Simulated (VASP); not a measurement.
# Mg6SiSn2 (I4mm) in VASP: single point with PBEsol

Aim: the single point of Mg6SiSn2 with PBEsol.

Everything below comes from runs of VASP 6.6.1. Logs are shortened: lines on timing, memory, paths and dates and some standing lists are left out, and cuts for length are marked.

**1. The cell of the first run**

Symmetry: I4mm, No. 107, tetragonal system. Conventional cell: a = 4.433 Å, b = 4.433 Å, c = 21.898 Å, α = 90.00°, β = 90.00°, γ = 90.00°. Within 4.0 Å of Mg (site symmetry 4mm) lie 8 Mg at 2.98 to 2.99 Å and 4 Si at 3.13 Å and 2 Sn at 3.77 to 3.98 Å. Within 4.0 Å of Mg (site symmetry 2mm) lie 2 Sn at 2.97 Å and 2 Si at 2.98 Å and 9 Mg at 2.99 to 3.99 Å. Mg (site symmetry 2mm) has 2 Sn at 2.85 Å and 6 Mg at 2.98 to 3.13 Å and 2 Si at 2.99 Å within 3.7 Å. Within 3.7 Å of Mg (site symmetry 4mm) lie 5 Sn at 2.81 to 3.16 Å and 4 Mg at 3.24 Å. Within 3.9 Å of Si (site symmetry 4mm) lie 12 Mg at 2.98 to 3.13 Å. Sn (site symmetry 4mm) has 9 Mg at 2.97 to 3.98 Å within 4.0 Å. Sn (site symmetry 4mm) has 6 Mg at 2.81 to 3.77 Å within 3.8 Å.

**2. Single point, PBEsol**

Contents of INCAR:

```
ALGO = Normal ; EDIFF = 1E-7
ENCUT = 520 ; GGA = PS
ISIF = 2 ; ISMEAR = -1
LASPH = True ; LCHARG = True
LELF = True ; LREAL = False
LVHAR = True ; LWAVE = False
NBANDS = 32 ; NELM = 100
PREC = Accurate ; SIGMA = 0.03
```

Contents of KPOINTS:

```
k-points
0
Gamma
  6 6 6
```

Contents of POSCAR:

```
Mg6SiSn2
1.0
   -2.2166924054      2.2166924054     10.9490819779
    2.2166924054     -2.2166924054     10.9490819779
    2.2166924054      2.2166924054    -10.9490819779
Mg Si Sn
6 1 2
Direct
    0.5022036415      0.5022036415      0.0000000000
    0.9107978370      0.4107978370      0.5000000000
    0.4107978370      0.9107978370      0.5000000000
    0.0930837537      0.5930837537      0.5000000000
    0.5930837537      0.0930837537      0.5000000000
    0.8030121686      0.8030121686      0.0000000000
    0.0014969087      0.0014969087      0.0000000000
    0.3205491808      0.3205491808      0.0000000000
    0.6745759190      0.6745759190      0.0000000000
```

Potentials or basis: VASP PAW PBE potentials, release 64 (Mg, Si, Sn_d).

The run is started by

```
$ cat potpaw_PBE.64/Mg/POTCAR potpaw_PBE.64/Si/POTCAR potpaw_PBE.64/Sn_d/POTCAR > POTCAR
$ mpirun -np 1 vasp_std > vasp.out
```

OUTCAR:

```text
EDIFF = 1E-7
   ENCUT = 520
   GGA = PS
   ISIF = 2
   ISMEAR = -1
   LASPH = True
   LREAL = False
   NELM = 100
   PREC = Accurate

 ion  position               nearest neighbor table
   1  0.502  0.502  0.000-   4 2.98   5 2.98   4 2.98   5 2.98   2 2.99   3 2.99   3 2.99   2 2.99
                             7 3.13   7 3.13   7 3.13   7 3.13
   2  0.911  0.411  0.500-   8 2.97   8 2.97   7 2.98   7 2.98   1 2.99   1 2.99   3 3.13   3 3.13
                             3 3.13   3 3.13   6 3.24   6 3.24
   3  0.411  0.911  0.500-   8 2.97   8 2.97   7 2.98   7 2.98   1 2.99   1 2.99   2 3.13   2 3.13
                             2 3.13   2 3.13   6 3.24   6 3.24
   4  0.093  0.593  0.500-   9 2.85   9 2.85   1 2.98   1 2.98   7 2.99   7 2.99   5 3.13   5 3.13
                             5 3.13   5 3.13
   5  0.593  0.093  0.500-   9 2.85   9 2.85   1 2.98   1 2.98   7 2.99   7 2.99   4 3.13   4 3.13
                             4 3.13   4 3.13
   6  0.803  0.803  0.000-   9 2.81   8 3.16   8 3.16   8 3.16   8 3.16   2 3.24   2 3.24   3 3.24
                             3 3.24
   7  0.001  0.001  0.000-   2 2.98   3 2.98   2 2.98   3 2.98   4 2.99   5 2.99   5 2.99   4 2.99
                             1 3.13   1 3.13   1 3.13   1 3.13
   8  0.321  0.321  0.000-   2 2.97   3 2.97   2 2.97   3 2.97   6 3.16   6 3.16   6 3.16   6 3.16

   9  0.675  0.675  0.000-   6 2.81   5 2.85   4 2.85   5 2.85   4 2.85

  LATTYP: Found a body centered tetragonal cell.
 ALAT       =     4.4333848108
 C/A-ratio  =     4.9393781254

  Lattice vectors:

 A1 = (  -2.2166924054,   2.2166924054,  10.9490819779)
 A2 = (   2.2166924054,  -2.2166924054,  10.9490819779)
 A3 = (   2.2166924054,   2.2166924054, -10.9490819779)

Analysis of symmetry for initial positions (statically):
=====================================================================
 Subroutine PRICEL returns:
 Original cell was already a primitive cell.

 Routine SETGRP: Setting up the symmetry group for a
 body centered tetragonal supercell.

 Subroutine GETGRP returns: Found  8 space group operations
 (whereof  8 operations were pure point group operations)
 out of a pool of 16 trial point group operations.

The static configuration has the point symmetry C_4v.

Analysis of symmetry for dynamics (positions and initial velocities):
=====================================================================
 Subroutine PRICEL returns:
 Original cell was already a primitive cell.

 Routine SETGRP: Setting up the symmetry group for a
 body centered tetragonal supercell.

 Subroutine GETGRP returns: Found  8 space group operations
 (whereof  8 operations were pure point group operations)
 out of a pool of 16 trial point group operations.

The dynamic configuration has the point symmetry C_4v.

 Subroutine INISYM returns: Found  8 space group operations
 (whereof  8 operations are pure point group operations),
 and found     1 'primitive' translations

----------------------------------------------------------------------------------------

                                     Primitive cell

  volume of cell :     215.2031

  direct lattice vectors                    reciprocal lattice vectors
    -2.216692405  2.216692405 10.949081978     0.000000000  0.225561291  0.045665929
     2.216692405 -2.216692405 10.949081978     0.225561291  0.000000000  0.045665929
     2.216692405  2.216692405-10.949081978     0.225561291  0.225561291  0.000000000

  length of vectors
    11.389023075 11.389023075 11.389023075     0.230137509  0.230137509  0.318991836

  position of ions in fractional coordinates (direct lattice)
     0.502203642  0.502203642  0.000000000
     0.910797837  0.410797837  0.500000000
     0.410797837  0.910797837  0.500000000
     0.093083754  0.593083754  0.500000000
     0.593083754  0.093083754  0.500000000
     0.803012169  0.803012169  0.000000000
     0.001496909  0.001496909  0.000000000
     0.320549181  0.320549181  0.000000000
     0.674575919  0.674575919  0.000000000

  ion indices of the primitive-cell ions
   primitive index   ion index
                 1           1
                 2           2
                 3           3
                 4           4
                 5           5
                 6           6
                 7           7
                 8           8
                 9           9

----------------------------------------------------------------------------------------

 KPOINTS: k-points

Automatic generation of k-mesh.
 Grid dimensions read from file:
 generate k-points for:    6    6    6

 Generating k-lattice:

  Cartesian coordinates                     Fractional coordinates (reciprocal lattice)
     0.000000000  0.037593548  0.007610988     0.166666667  0.000000000  0.000000000
     0.037593548  0.000000000  0.007610988     0.000000000  0.166666667  0.000000000
     0.037593548  0.037593548  0.000000000     0.000000000  0.000000000  0.166666667

  Length of vectors
     0.038356251  0.038356251  0.053165306

  Shift w.r.t. Gamma in fractional coordinates (k-lattice)
     0.000000000  0.000000000  0.000000000

 Subroutine IBZKPT returns following result:
 ===========================================

 Found     30 irreducible k-points:

 Following reciprocal coordinates:
            Coordinates               Weight
  0.000000  0.000000  0.000000      1.000000
  0.166667 -0.000000  0.000000      8.000000
  0.333333  0.000000 -0.000000      8.000000
  0.500000  0.000000  0.000000      4.000000
  0.166667  0.166667  0.000000      8.000000
  0.333333  0.166667 -0.000000     16.000000
[... 16 lines left out ...]
 -0.333333 -0.333333  0.166667      8.000000
 -0.166667 -0.333333  0.166667      8.000000
 [... further k-points ...]
   k-points           NKPTS =     30   k-points in BZ     NKDIM =     30   number of bands    NBANDS=     32
   number of dos      NEDOS =    301   number of ions     NIONS =      9
   total plane-waves  NPLWV = 729000
   dimension x,y,z NGX =    90 NGY =   90 NGZ =   90
   dimension x,y,z NGXF=   180 NGYF=  180 NGZF=  180
   ions per type =               6   1   2
   NGX,Y,Z   is equivalent  to a cutoff of  13.14, 13.14, 13.14 a.u.
   NGXF,Y,Z  is equivalent  to a cutoff of  26.27, 26.27, 26.27 a.u.
 SYSTEM =  unknown system
   PREC   = accura    normal or accurate (medium, high low for compatibility)
   ISTART =      0    job   : 0-new  1-cont  2-samecut
   ICHARG =      2    charge: 1-file 2-atom 10-const
   ISPIN  =      1    spin polarized calculation?
   LNONCOLLINEAR =      F non collinear calculations
   LSORBIT =      F    spin-orbit coupling
   LASPH  =      T    aspherical Exc in radial PAW
   ENCUT  =  520.0 eV  38.22 Ry    6.18 a.u.  21.18 21.18 21.18*2*pi/ulx,y,z
   NELM   =    100;   NELMIN=  2; NELMDL= -5     # of ELM steps
   EDIFF  = 0.1E-06   stopping-criterion for ELM
   LREAL  =      F    real-space projection
   EDIFFG = 0.1E-05   stopping-criterion for IOM
   NSW    =      0    number of steps for IOM
   IBRION =     -1    ionic relax: 0-MD 1-quasi-New 2-CG
   NFREE  =      0    steps in history (QN), initial steepest desc. (CG)
   ISIF   =      2    stress and relaxation
   ISYM   =      2    0-nonsym 1-usesym 2-fastsym
   POTIM  = 0.5000    time-step for ionic-motion
   TEBEG  =    0.0;   TEEND  =   0.0 temperature during run
   PSTRESS=    0.0 pullay stress
   NELECT =      44.0000    total number of electrons
   NUPDOWN=      -1.0000    fix difference up-down
   EMIN   =  10.00;   EMAX   =-10.00  energy-range for DOS
   EFERMI =   0.00;   METHOD = LEGACY
   ISMEAR =    -1;   SIGMA  =   0.03  broadening in eV -4-tet -1-fermi 0-gaus
   EFERMI_NEDOS =   21; number of points for ismear=-14 and -15
   IALGO  =     38    algorithm
   IMIX   =      4    mixing-type and parameters
     AMIX     =   0.40;   BMIX     =  1.00
     AMIX_MAG =   1.60;   BMIX_MAG =  1.00
  volume/ion in A,a.u.               =      23.91       161.36
  Fermi-wavevector in a.u.,A,eV,Ry     =   0.964442  1.822531 12.655442  0.930149
  Thomas-Fermi vector in A             =   2.094074
   LORBIT       =      0    0 simple, 1 ext, 2 COOP (PROOUT), +10 PAW based schemes
   GGA     = PS    functional components
   LHFCALC =     F    Hartree Fock is set to
   AEXX    =    0.0000 exact exchange contribution
   IVDW    =     0    specifies the selected vdW correction
   LEPSILON=     F    determine dielectric tensor
   LRPA    =     F    only Hartree local field effects (RPA)
 non-spin polarized calculation
  energy-cutoff  :      520.00
  volume of cell :      215.20
 maximum number of plane-waves:      5814
 NGX is ok and might be reduce to    90
   NGX = 43   NGY = 43   NGZ = 43

 number of electron      44.0000001 magnetization

 Free energy of the ion-electron system (eV)
  ---------------------------------------------------
  ext. energy  EPLUGINS =         0.00000000
  ---------------------------------------------------
  free energy    TOTEN  =       -24.48457293 eV

  energy without entropy =      -24.47121785  energy(sigma->0) =      -24.47789539

 E-fermi :   3.9596     XC(G=0):  -8.9708

 val. band max:        3.9490214097   @ k =  -0.1667   0.5000   0.1667
 cond. band min:       3.9624800254   @ k =   0.0000   0.0000   0.0000
 fundamental gap:      0.0134586157
 Fermi energy:         3.9596196549

 k-point     1 :       0.0000    0.0000    0.0000
  band No.  band energies     occupation
      1     -16.9881      2.00000
      2     -16.9877      2.00000
      3     -16.9877      2.00000
      4     -16.9660      2.00000
      5     -16.9611      2.00000
      6     -16.8826      2.00000
[... 24 lines left out ...]
     31       7.8586      0.00000
     32       8.4892      0.00000

 k-point     2 :       0.1667   -0.0000    0.0000
  band No.  band energies     occupation
      1     -16.9885      2.00000
      2     -16.9876      2.00000
      3     -16.9874      2.00000
      4     -16.9639      2.00000
      5     -16.9618      2.00000
      6     -16.8809      2.00000
[... 762 lines left out ...]
 k-point    24 :      -0.1667   -0.3333    0.1667
  band No.  band energies     occupation
      1     -16.9885      2.00000
      2     -16.9876      2.00000
      3     -16.9874      2.00000
      4     -16.9639      2.00000
      5     -16.9618      2.00000
      6     -16.8809      2.00000
[... 24 lines left out ...]
     31       7.6019      0.00000
     32       7.8131      0.00000

 [... further k-points ...]

------------------------ aborting loop because EDIFF is reached ----------------------------------------

  FORCE on cell =-STRESS in cart. coord.  units (eV):
  Direction    XX          YY          ZZ          XY          YZ          ZX
  --------------------------------------------------------------------------------------
  -------------------------------------------------------------------------------------
  Total       -0.0794119     -0.0794119     -0.0881552      0.0000000     -0.0000000      0.0000000
  in kB       -0.5912183     -0.5912183     -0.6563114      0.0000000     -0.0000000      0.0000000
  external PRESSURE =      -0.6129160 kB  Pullay stress =       0.0000000 kB

 VOLUME and BASIS-vectors are now :
 -----------------------------------------------------------------------------
  energy-cutoff  :      520.00
  volume of cell :      215.20
      direct lattice vectors                 reciprocal lattice vectors
    -2.216692405  2.216692405 10.949081978     0.000000000  0.225561291  0.045665929
     2.216692405 -2.216692405 10.949081978     0.225561291  0.000000000  0.045665929
     2.216692405  2.216692405-10.949081978     0.225561291  0.225561291  0.000000000

 POSITION                                       TOTAL-FORCE (eV/Angst)
 -----------------------------------------------------------------------------------
      0.00000      0.00000     10.99734         0.000000      0.000000     -0.002162
     -0.00000      2.21669      8.99572        -0.000000      0.000000     -0.003752
      2.21669     -0.00000      8.99572         0.000000     -0.000000     -0.003752
      2.21669      0.00000      2.03836         0.000000     -0.000000      0.002618
      0.00000      2.21669      2.03836        -0.000000      0.000000      0.002618
      0.00000      0.00000     17.58449         0.000000      0.000000      0.001113
      0.00000      0.00000      0.03278         0.000000      0.000000      0.001668
      0.00000      0.00000      7.01944         0.000000      0.000000      0.005220
      0.00000      0.00000     14.77197        -0.000000     -0.000000     -0.003571
 -----------------------------------------------------------------------------------
    total drift:                               -0.000000     -0.000000     -0.000158

  FREE ENERGIE OF THE ION-ELECTRON SYSTEM (eV)
  ---------------------------------------------------
  free  energy   TOTEN  =       -24.4845729347 eV

  energy  without entropy=      -24.4712178492  energy(sigma->0) =      -24.47789539
```

Wall time 15 min (1 thread of Intel Xeon 6975P-C (Granite Rapids), shared host); peak memory 1.3 GiB.

What came out:

| Quantity | Value |
| --- | --- |
| Free energy | -24.4846 eV |
| Pressure | -0.1 GPa |
| Largest force | 0.005 eV/Å |
| Band gap on the k mesh | zero (bands 22 and 23 overlap by 1.61 eV) |

Forces in eV/Å, atoms in the order of the input:
```
Mg   0.000  0.000 -0.002
Mg   0.000  0.000 -0.004
Mg   0.000  0.000 -0.004
Mg   0.000  0.000  0.003
Mg   0.000  0.000  0.003
Mg   0.000  0.000  0.001
Si   0.000  0.000  0.002
Sn   0.000  0.000  0.005
Sn   0.000  0.000 -0.004
```

Levels at points of the mesh, in eV from the Fermi level:
```csv
k point,band 18,band 19,band 20,band 21,band 22,band 23,band 24,band 25,band 26,band 27
"(0.00, 0.00, 0.00)",-0.85,-0.72,-0.72,0.00,0.22,0.54,0.57,0.57,1.69,2.14
"(0.50, 0.00, 0.00)",-2.14,-0.92,-0.82,0.16,0.36,0.57,1.03,1.89,2.02,2.04
"(0.50, 0.50, 0.00)",-3.13,-2.89,-2.23,-2.04,-1.82,-1.04,0.10,0.11,0.87,1.26
"(0.50, 0.50, 0.50)",-1.58,-0.74,-0.53,-0.53,0.22,0.22,0.53,1.01,2.15,2.26
```

Caveat: the PAW data sets were made with another functional, which shifts forces and pressure a little; spin-orbit coupling is left out, which moves the levels of the heavy elements.
